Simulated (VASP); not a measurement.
Given:

```yaml
crystal:
  lattice:
    - [0.00000, 2.89584, 2.89584]
    - [2.89584, 0.00000, 2.89584]
    - [2.89584, 2.89584, 0.00000]
  atoms:
    - { symbol: Eu, position: [0.00000, 0.00000, 0.00000] }
    - { symbol: S, position: [0.50000, 0.50000, 0.50000] }
```

The numbers are results of r2SCAN meta-GGA, VASP's PBE PAW potentials (set 64) (plane waves; VASP), not measurements. Run with 520 eV cut-off, 8×8×8 Γ-centred mesh, Gaussian smearing of 0.050 eV, potentials Eu_2 S.

The 4f electrons are frozen in the core of the lanthanide potential, so 4f levels, which can set the real gap, and their magnetism are missing.

Q: Give the stress tensor in GPa (positive for a compressed cell).

A: 
```
2.09  0.00  0.00
0.00  2.09  0.00
0.00  0.00  2.09
```
The pressure is its mean diagonal, 2.09 GPa.

The compound is EuS in the rock salt structure. This cell is one point of a volume scan, at 0.97 of the reference volume.
